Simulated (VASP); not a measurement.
Method: PBE GGA, VASP's PBE PAW potentials (set 64) (plane waves; VASP).

VASP input:

### KPOINTS
```
Automatic mesh
0
Gamma
4 4 4
0 0 0
```

**INCAR**
```
ALGO  =  Normal
EDIFF  =  1E-8
ENCUT  =  500
GGA  =  PE
ISMEAR  =  0
LASPH  =  .TRUE.
LCHARG  =  .FALSE.
LREAL  =  .FALSE.
LWAVE  =  .TRUE.
NELM  =  100
PREC  =  Normal
SIGMA  =  0.01
SYSTEM  =  K2S
```

File POSCAR:
```
K2S
5.2396610
  0.0000000000   0.7071068147   0.7071068147
  0.7071068147   0.0000000000   0.7071068147
  0.7071068147   0.7071068147   0.0000000000
K S
2 1
direct
  0.2500000000   0.2500000000   0.2500000000
  0.7500000000   0.7500000000   0.7500000000
  0.0000000000   0.0000000000   0.0000000000
```

POTCAR, in this order: K_sv_GW S_GW (PBE.64 set). Program: vasp_std.

What VASP printed:

OSZICAR:
```
       N       E                     dE             d eps       ncg     rms          rms(c)
DAV:   1     0.328864075653E+03    0.32886E+03   -0.89966E+03   256   0.124E+03
DAV:   2     0.165281609840E+02   -0.31234E+03   -0.30596E+03   504   0.538E+02
DAV:   3    -0.157010543908E+02   -0.32229E+02   -0.32200E+02   400   0.166E+02
DAV:   4    -0.162226857959E+02   -0.52163E+00   -0.52150E+00   456   0.249E+01
DAV:   5    -0.162362571799E+02   -0.13571E-01   -0.13571E-01   392   0.425E+00    0.598E+00
DAV:   6    -0.144821655273E+02    0.17541E+01   -0.51407E+00   336   0.115E+01    0.660E+00
DAV:   7    -0.143515718175E+02    0.13059E+00   -0.11840E+00   344   0.533E+00    0.430E+00
DAV:   8    -0.143623781136E+02   -0.10806E-01   -0.15897E-01   336   0.308E+00    0.513E-01
DAV:   9    -0.143618737690E+02    0.50434E-03   -0.21484E-01   368   0.191E+00    0.398E-01
DAV:  10    -0.143586150387E+02    0.32587E-02   -0.67624E-02   352   0.128E+00    0.512E-01
DAV:  11    -0.143590968868E+02   -0.48185E-03   -0.40295E-03   336   0.407E-01    0.384E-02
DAV:  12    -0.143591215901E+02   -0.24703E-04   -0.70645E-04   456   0.181E-01    0.267E-02
DAV:  13    -0.143591558874E+02   -0.34297E-04   -0.63971E-05   336   0.412E-02    0.586E-03
DAV:  14    -0.143591618198E+02   -0.59324E-05   -0.16356E-05   432   0.217E-02    0.191E-02
DAV:  15    -0.143591595084E+02    0.23115E-05   -0.11060E-05   352   0.146E-02    0.587E-03
DAV:  16    -0.143591597005E+02   -0.19206E-06   -0.80179E-07   392   0.599E-03    0.312E-03
DAV:  17    -0.143591596722E+02    0.28228E-07   -0.14502E-07   320   0.170E-03    0.190E-03
DAV:  18    -0.143591596790E+02   -0.67346E-08   -0.52062E-09   296   0.882E-04
   1 F= -.14359160E+02 E0= -.14359160E+02  d E =-.463204E-12
```

File OUTCAR:
```
------------------------ aborting loop because EDIFF is reached ----------------------------------------
  FORCE on cell =-STRESS in cart. coord.  units (eV):
  Direction    XX          YY          ZZ          XY          YZ          ZX
  --------------------------------------------------------------------------------------
  Total        0.2012060      0.2012060      0.2012060      0.0000000      0.0000000      0.0000000
  in kB        3.1692526      3.1692526      3.1692526      0.0000000      0.0000000      0.0000000
  external PRESSURE =       3.1692526 kB  Pullay stress =       0.0000000 kB
  volume of cell :      101.72
      direct lattice vectors                 reciprocal lattice vectors
     0.000000000  3.705000000  3.705000000    -0.134952767  0.134952767  0.134952767
     3.705000000  0.000000000  3.705000000     0.134952767 -0.134952767  0.134952767
     3.705000000  3.705000000  0.000000000     0.134952767  0.134952767 -0.134952767
  FREE ENERGIE OF THE ION-ELECTRON SYSTEM (eV)
  ---------------------------------------------------
  free  energy   TOTEN  =       -14.3591596790 eV

  energy  without entropy=      -14.3591596790  energy(sigma->0) =      -14.35915968
```
(Selected blocks of OUTCAR.)

File OUTCAR:
```
 val. band max:        1.2639276454   @ k =   0.5000   0.5000   0.0000

 cond. band min:       3.6442119101   @ k =   0.0000   0.0000   0.0000


 Fermi energy:         1.3095958435

 k-point     1 :       0.0000    0.0000    0.0000
  band No.  band energies     occupation
      1     -27.9533      2.00000
      2     -27.8718      2.00000
      3     -11.5463      2.00000
      4     -11.5463      2.00000
      5     -11.5463      2.00000
      6     -11.3102      2.00000
      7     -11.3102      2.00000
      8     -11.3102      2.00000
      9      -8.3475      2.00000
     10       1.0712      2.00000
     11       1.0712      2.00000
     12       1.0712      2.00000
     13       3.6442      0.00000
     14       6.7317      0.00000
     15       6.7317      0.00000
     16       8.7208      0.00000

 k-point     2 :       0.2500    0.0000    0.0000
  band No.  band energies     occupation
      1     -27.9409      2.00000
      2     -27.8832      2.00000
      3     -11.5355      2.00000
      4     -11.5158      2.00000
      5     -11.5158      2.00000
      6     -11.3914      2.00000
      7     -11.3487      2.00000
      8     -11.3487      2.00000
      9      -8.2455      2.00000
     10       0.7816      2.00000
     11       1.1346      2.00000
     12       1.1346      2.00000
     13       4.6935      0.00000
     14       6.8366      0.00000
     15       6.8366      0.00000
     16       7.7227      0.00000

 k-point     3 :       0.5000    0.0000    0.0000
  band No.  band energies     occupation
      1     -27.9115      2.00000
      2     -27.9114      2.00000
      3     -11.5360      2.00000
      4     -11.4554      2.00000
      5     -11.4411      2.00000
      6     -11.4411      2.00000
      7     -11.4314      2.00000
      8     -11.4314      2.00000
      9      -8.1516      2.00000
     10       0.6500      2.00000
     11       1.1986      2.00000
     12       1.1986      2.00000
     13       5.9795      0.00000
...
```

The compound is K2S in the antifluorite structure. The cell was not relaxed at this level.
